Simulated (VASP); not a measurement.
Consider the following.

```
Bi2O2Te
1.0
    3.97035     0.00051    -0.00963
   -0.00054     3.97009    -0.01500
   -1.96919    -1.95981     6.31110
Bi Te O
2 1 2
Direct
  0.65416   0.65314   0.30598
  0.34996   0.34844   0.69770
  0.00071   0.00258   0.00176
  0.75149   0.25159   0.50179
  0.25151   0.75165   0.50182
```

These are PBEsol GGA, VASP's PBE PAW potentials (set 64) (plane waves; VASP) values and carry that method's errors. Settings: 520 eV cut-off, 9×9×6 Γ-centred mesh, tetrahedra with Blöchl corrections, potentials Bi_d Te O.

The cores are frozen, which limits the accuracy of field gradients.

**Question.** Give the principal components of the electric field gradient (V/Å²) and the asymmetry η at each nucleus.

**Answer.** 
```json
[
 {"atom": "Bi1", "Vxx": "48.1", "Vyy": "47.8", "Vzz": "-95.9", "η": "0.00"},
 {"atom": "Bi2", "Vxx": "47.9", "Vyy": "47.7", "Vzz": "-95.6", "η": "0.00"},
 {"atom": "Te3", "Vxx": "-3.3", "Vyy": "-2.7", "Vzz": "6.0", "η": "0.10"},
 {"atom": "O4", "Vxx": "3.4", "Vyy": "3.3", "Vzz": "-6.7", "η": "0.02"},
 {"atom": "O5", "Vxx": "3.4", "Vyy": "3.3", "Vzz": "-6.7", "η": "0.01"}
]
```

The structure comes from a computed database's Bi2TeO2 entry; how it stands against other phases isn't given here. It was relaxed first, without symmetry, and is slightly distorted from the tetragonal I4/mmm structure. There every site is axial and η is zero, so the small η values here, Te's 0.10 included, aren't a property of the ideal crystal. Besides the distortion, the 9×9×6 mesh on this primitive cell doesn't keep the fourfold axis, which can also make η nonzero. The components are ordered |Vzz| ≥ |Vxx| ≥ |Vyy|.
